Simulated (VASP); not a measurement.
# ScCo3B2 (P1) in VASP: single point with r2SCAN

Aim: the single point of ScCo3B2 with r2SCAN.

Everything below comes from runs of VASP 6.6.1. Logs are shortened: lines on timing, memory, paths and dates and some standing lists are left out, and cuts for length are marked.

### 1 The cell of the first run

The typed cell holds 12 atoms: a = 4.941 Å, b = 5.718 Å, c = 5.638 Å, α = 115.92°, β = 65.71°, γ = 116.61°.

### 2 Single point, r2SCAN

Input file POSCAR:

```
ScCo3B2
1.0
    4.9402060000      0.0177440000     -0.0989540000
   -2.5157070000      4.1312410000      3.0494460000
    2.3937650000     -4.1480620000      2.9741350000
Sc B Co
2 4 6
Direct
    0.0100040000      0.0384800000      0.0120310000
    0.9809110000      0.4967030000      0.5029000000
    0.3146050000      0.8131680000      0.1646800000
    0.3253450000      0.3316670000      0.6650440000
    0.6820520000      0.6848860000      0.3326820000
    0.6672280000      0.1602980000      0.8323480000
    0.5132050000      0.2487790000      0.2425470000
    0.5087730000      0.7633840000      0.7615500000
    0.4801170000      0.4992740000      0.0261460000
    0.4644060000      0.9919670000      0.4972060000
    0.0147690000      0.4947700000      0.9951050000
    0.0077030000      0.0120680000      0.5021760000
```

Input file INCAR.step1:

```
  PREC = Accurate
  ENCUT = 520
  ISMEAR = -1
  SIGMA = 0.0113
  LREAL = False
  LASPH = True
  NELM = 80
  NBANDS = 56
  GGA = PE
  ALGO = Normal
  EDIFF = 1E-4
  LWAVE = True
  LCHARG = False
```

Input file INCAR.step2:

```
  PREC = Accurate
  ENCUT = 520
  EDIFF = 1E-7
  ISMEAR = -1
  SIGMA = 0.0113
  LREAL = False
  LASPH = True
  NELM = 80
  ALGO = Normal
  ISIF = 2
  LWAVE = False
  LCHARG = False
  METAGGA = R2SCAN
  LMIXTAU = True
  NBANDS = 56
  ISTART = 1
```

Input file KPOINTS:

```
regular mesh
0
Gamma
  4 4 4
```

Potentials or basis: VASP PAW PBE potentials, release 64 (Sc_sv, B, Co).

Launch:

```console
cat potpaw_PBE.64/Sc_sv/POTCAR potpaw_PBE.64/B/POTCAR potpaw_PBE.64/Co/POTCAR > POTCAR
cp INCAR.step1 INCAR
mpirun -np 1 vasp_std > vasp.out
cp INCAR.step2 INCAR
mpirun -np 1 vasp_std > vasp.out
```

OUTCAR:

```text
PREC = Accurate
   ENCUT = 520
   EDIFF = 1E-7
   ISMEAR = -1
   LREAL = False
   LASPH = True
   NELM = 80
   ISIF = 2
   METAGGA = R2SCAN
   ISTART = 1

 ion  position               nearest neighbor table
   1  0.010  0.038  0.012-   9 2.61  11 2.64   4 2.66   6 2.73   7 2.80   5 2.80   7 2.82  12 2.82
                            12 2.83  10 2.83   8 2.84   2 2.87  10 2.96   9 3.03   8 3.03  11 3.08
   2  0.981  0.497  0.503-   3 2.72   7 2.75   6 2.76  10 2.77   5 2.78   4 2.79  11 2.79   9 2.80
                            12 2.83  11 2.85   1 2.87  10 2.87   8 2.89  12 2.89   9 2.97   8 2.98
   3  0.315  0.813  0.165-  11 1.91  10 1.97   8 2.01   9 2.02  12 2.12   7 2.14   2 2.72
   4  0.325  0.332  0.665-  12 1.95  11 2.03  10 2.05   7 2.09   8 2.11   9 2.14   1 2.66   2 2.79

   5  0.682  0.685  0.333-   9 1.99  12 2.00   8 2.11  10 2.13   7 2.13  11 2.17   2 2.78   1 2.80

   6  0.667  0.160  0.832-   8 1.95   7 2.01  11 2.07  12 2.08  10 2.15   9 2.17   1 2.73   2 2.76

   7  0.513  0.249  0.243-   6 2.01   4 2.09   5 2.13   3 2.14   9 2.34  10 2.35  11 2.41  12 2.43
                             2 2.75   1 2.80   1 2.82   8 2.91   2 3.07   8 3.11
   8  0.509  0.763  0.762-   6 1.95   3 2.01   4 2.11   5 2.11  11 2.41  12 2.44   9 2.48  10 2.49
                             1 2.84   2 2.89   7 2.91   2 2.98   1 3.03   7 3.11
   9  0.480  0.499  0.026-   5 1.99   3 2.02   4 2.14   6 2.17   7 2.34  11 2.36   8 2.48  11 2.59
                             1 2.61   2 2.80  10 2.91   2 2.97   1 3.03  10 3.12
  10  0.464  0.992  0.497-   3 1.97   4 2.05   5 2.13   6 2.15  12 2.30   7 2.35   8 2.49  12 2.65
                             2 2.77   1 2.83   2 2.87   9 2.91   1 2.96   9 3.12
  11  0.015  0.495  0.995-   3 1.91   4 2.03   6 2.07   5 2.17   9 2.36   7 2.41   8 2.41   9 2.59
                             1 2.64   2 2.79   2 2.85  12 2.94   1 3.08  12 3.09
  12  0.008  0.012  0.502-   4 1.95   5 2.00   6 2.08   3 2.12  10 2.30   7 2.43   8 2.44  10 2.65
                             1 2.82   1 2.83   2 2.83   2 2.89  11 2.94  11 3.09

  LATTYP: Found a triclinic cell.
 ALAT       =     9.6257698514
 B/A-ratio  =     1.3537058676
 C/A-ratio  =     1.9450922274
 COS(alpha) =     0.0017429529
 COS(beta)  =     0.3912752416
 COS(gamma) =     0.9194529257

  Lattice vectors:

 A1 = (  -4.9094720000,   8.2793030000,   0.0753110000)
 A2 = (  -2.4849730000,  12.4282880000,   3.0258030000)
 A3 = ( -14.5767340000,  -0.0195900000, -11.7503000000)

Analysis of symmetry for initial positions (statically):
=====================================================================
 Subroutine PRICEL returns:
 Original cell was already a primitive cell.

 Routine SETGRP: Setting up the symmetry group for a
 triclinic supercell.

 Subroutine GETGRP returns: Found  1 space group operations
 (whereof  1 operations were pure point group operations)
 out of a pool of  2 trial point group operations.

The static configuration has the point symmetry C_1 .

Analysis of symmetry for dynamics (positions and initial velocities):
=====================================================================
 Subroutine PRICEL returns:
 Original cell was already a primitive cell.

 Routine SETGRP: Setting up the symmetry group for a
 triclinic supercell.

 Subroutine GETGRP returns: Found  1 space group operations
 (whereof  1 operations were pure point group operations)
 out of a pool of  2 trial point group operations.

The dynamic configuration has the point symmetry C_1 .

 Subroutine INISYM returns: Found  1 space group operations
 (whereof  1 operations are pure point group operations),
 and found     1 'primitive' translations

----------------------------------------------------------------------------------------

                                     Primitive cell

  volume of cell :     123.3980

  direct lattice vectors                    reciprocal lattice vectors
     4.940206000  0.017744000 -0.098954000     0.202079099  0.119788876  0.004425424
    -2.515707000  4.131241000  3.049446000     0.002898704  0.120988270  0.166410748
     2.393765000 -4.148062000  2.974135000     0.003751375 -0.120066375  0.165754858

  length of vectors
     4.941228801  5.717958973  5.637553390     0.234957276  0.205764673  0.204706326

  position of ions in fractional coordinates (direct lattice)
     0.010004000  0.038480000  0.012031000
     0.980911000  0.496703000  0.502900000
     0.314605000  0.813168000  0.164680000
[... 38 lines left out ...]
     0.000937844 -0.030016594  0.041438715     0.000000000 -0.000000000  0.250000000

  Length of vectors
     0.058739319  0.051441168  0.051176582

  Shift w.r.t. Gamma in fractional coordinates (k-lattice)
     0.000000000  0.000000000  0.000000000

 Subroutine IBZKPT returns following result:
 ===========================================

 Found     36 irreducible k-points:

 Following reciprocal coordinates:
            Coordinates               Weight
  0.000000  0.000000  0.000000      1.000000
  0.250000 -0.000000 -0.000000      2.000000
  0.500000 -0.000000 -0.000000      1.000000
  0.000000  0.250000 -0.000000      2.000000
  0.250000  0.250000 -0.000000      2.000000
  0.500000  0.250000 -0.000000      2.000000
[... 16 lines left out ...]
  0.000000 -0.250000  0.250000      2.000000
  0.250000 -0.250000  0.250000      2.000000
 [... further k-points ...]
   k-points           NKPTS =     36   k-points in BZ     NKDIM =     36   number of bands    NBANDS=     56
   number of dos      NEDOS =    301   number of ions     NIONS =     12
   total plane-waves  NPLWV =  80640
   dimension x,y,z NGX =    40 NGY =   48 NGZ =   42
   dimension x,y,z NGXF=    80 NGYF=   96 NGZF=   84
   ions per type =               2   4   6
   NGX,Y,Z   is equivalent  to a cutoff of  13.46, 13.96, 12.39 a.u.
   NGXF,Y,Z  is equivalent  to a cutoff of  26.92, 27.91, 24.77 a.u.
 SYSTEM =  unknown system
   PREC   = accura    normal or accurate (medium, high low for compatibility)
   ISTART =      1    job   : 0-new  1-cont  2-samecut
   ICHARG =      0    charge: 1-file 2-atom 10-const
   ISPIN  =      1    spin polarized calculation?
   LNONCOLLINEAR =      F non collinear calculations
   LSORBIT =      F    spin-orbit coupling
   LASPH  =      T    aspherical Exc in radial PAW
   ENCUT  =  520.0 eV  38.22 Ry    6.18 a.u.   9.19 10.63 10.48*2*pi/ulx,y,z
   NELM   =     80;   NELMIN=  2; NELMDL=  0     # of ELM steps
   EDIFF  = 0.1E-06   stopping-criterion for ELM
   LREAL  =      F    real-space projection
   EDIFFG = 0.1E-05   stopping-criterion for IOM
   NSW    =      0    number of steps for IOM
   IBRION =     -1    ionic relax: 0-MD 1-quasi-New 2-CG
   NFREE  =      0    steps in history (QN), initial steepest desc. (CG)
   ISIF   =      2    stress and relaxation
   ISYM   =      2    0-nonsym 1-usesym 2-fastsym
   POTIM  = 0.5000    time-step for ionic-motion
   TEBEG  =    0.0;   TEEND  =   0.0 temperature during run
   PSTRESS=    0.0 pullay stress
   NELECT =      88.0000    total number of electrons
   NUPDOWN=      -1.0000    fix difference up-down
   EMIN   =  10.00;   EMAX   =-10.00  energy-range for DOS
   EFERMI =   0.00;   METHOD = LEGACY
   ISMEAR =    -1;   SIGMA  =   0.01  broadening in eV -4-tet -1-fermi 0-gaus
   EFERMI_NEDOS =   21; number of points for ismear=-14 and -15
   IALGO  =     38    algorithm
   IMIX   =      4    mixing-type and parameters
     AMIX     =   0.40;   BMIX     =  1.00
     AMIX_MAG =   1.60;   BMIX_MAG =  1.00
  volume/ion in A,a.u.               =      10.28        69.39
  Fermi-wavevector in a.u.,A,eV,Ry     =   1.462625  2.763961 29.106562  2.139272
  Thomas-Fermi vector in A             =   2.578816
   LORBIT       =      0    0 simple, 1 ext, 2 COOP (PROOUT), +10 PAW based schemes
   METAGGA = R2SCAN    functional components
   LHFCALC =     F    Hartree Fock is set to
   AEXX    =    0.0000 exact exchange contribution
   IVDW    =     0    specifies the selected vdW correction
   LEPSILON=     F    determine dielectric tensor
   LRPA    =     F    only Hartree local field effects (RPA)
 non-spin polarized calculation
  energy-cutoff  :      520.00
  volume of cell :      123.40
 maximum number of plane-waves:      3340
 NGX is ok and might be reduce to    40
   NGX = 19   NGY = 21   NGZ = 21

 number of electron      87.9999998 magnetization

 Free energy of the ion-electron system (eV)
  ---------------------------------------------------
  ext. energy  EPLUGINS =         0.00000000
  ---------------------------------------------------
  free energy    TOTEN  =      -136.02205159 eV

  energy without entropy =     -136.01991297  energy(sigma->0) =     -136.02098228

 E-fermi :   8.4388     XC(G=0): -13.7755

 val. band max:        8.4333732210   @ k =   0.5000  -0.0000   0.5000
 cond. band min:       8.4399004198   @ k =   0.0000   0.2500   0.2500
 fundamental gap:      0.0065271988
 Fermi energy:         8.4387652913

 k-point     1 :       0.0000    0.0000    0.0000
  band No.  band energies     occupation
      1     -42.7706      2.00000
      2     -42.6419      2.00000
      3     -20.7074      2.00000
      4     -20.4316      2.00000
      5     -20.4206      2.00000
      6     -20.3208      2.00000
[... 1405 lines left out ...]
     55      11.9915      0.00000
     56      12.4192      0.00000

 [... further k-points ...]

------------------------ aborting loop because EDIFF is reached ----------------------------------------

  FORCE on cell =-STRESS in cart. coord.  units (eV):
  Direction    XX          YY          ZZ          XY          YZ          ZX
  --------------------------------------------------------------------------------------
  -------------------------------------------------------------------------------------
  Total       -3.3959566      1.8782954     -3.8904445     -0.4777818      1.3334606      4.7206155
  in kB      -44.0924824     24.3874447    -50.5128232     -6.2034315     17.3134101     61.2916118
  external PRESSURE =     -23.4059536 kB  Pullay stress =       0.0000000 kB

 VOLUME and BASIS-vectors are now :
 -----------------------------------------------------------------------------
  energy-cutoff  :      520.00
  volume of cell :      123.40
      direct lattice vectors                 reciprocal lattice vectors
     4.940206000  0.017744000 -0.098954000     0.202079099  0.119788876  0.004425424
    -2.515707000  4.131241000  3.049446000     0.002898704  0.120988270  0.166410748
     2.393765000 -4.148062000  2.974135000     0.003751375 -0.120066375  0.165754858

 POSITION                                       TOTAL-FORCE (eV/Angst)
 -----------------------------------------------------------------------------------
     -0.01858      0.10924      0.15213         0.157849     -0.807708     -1.510268
      4.80017     -0.01666      2.91330         0.117229     -0.228668      0.915559
     -0.09727      2.68187      2.93836         0.112643      0.640109      1.146328
      2.36485     -1.38267      2.95714         0.636324      0.465112      0.631801
      2.44287      1.46155      3.01047        -0.079386     -0.633798     -0.315314
      4.88543     -2.77856      2.89831        -0.383345      0.503663      0.271105
      2.49008      0.03077      1.42922        -0.328091     -0.311507      0.213259
      2.41596      0.00379      4.54251        -0.268568     -0.043122     -0.728506
      1.17844      1.96269      1.55276         0.836548      1.367572     -0.382246
      0.98896      2.04385      4.45775         2.504352     -0.546191      0.265133
      1.21031     -2.08348      4.46689        -1.820454     -0.089711     -0.256940
      1.20979     -2.03306      1.52958        -1.485102     -0.315752     -0.249910
 -----------------------------------------------------------------------------------
    total drift:                               -0.001269      0.001238     -0.000047

  FREE ENERGIE OF THE ION-ELECTRON SYSTEM (eV)
  ---------------------------------------------------
  free  energy   TOTEN  =      -136.0220515854 eV

  energy  without entropy=     -136.0199129712  energy(sigma->0) =     -136.02098228
```

Wall time 45 min (1 thread of Intel Xeon 8259CL, shared host); peak memory 0.43 GiB.

What came out:

```
Free energy            : -136.0221 eV
Pressure               : -2.3 GPa
Largest force          : 2.577 eV/Å
Band gap on the k mesh : zero (bands 44 and 45 overlap by 0.59 eV)
```

Forces in eV/Å, atoms in the order of the input:
```
Sc   0.158 -0.808 -1.510
Sc   0.117 -0.229  0.916
B    0.113  0.640  1.146
B    0.636  0.465  0.632
B   -0.079 -0.634 -0.315
B   -0.383  0.504  0.271
Co  -0.328 -0.312  0.213
Co  -0.269 -0.043 -0.729
Co   0.837  1.368 -0.382
Co   2.504 -0.546  0.265
Co  -1.820 -0.090 -0.257
Co  -1.485 -0.316 -0.250
```

Stress tensor (GPa, compression positive):
```
-4.41 -0.62  6.13
-0.62  2.44  1.73
 6.13  1.73 -5.05
```

Caveat: the k points lie up to 0.37 Å⁻¹ apart, too coarse for converged energies and pressures of a metal; the PAW data sets were made with another functional, which shifts forces and pressure a little; the run has no spin polarisation. Spin polarisation is off, so any magnetic state and its effect on volume and gap are missing.
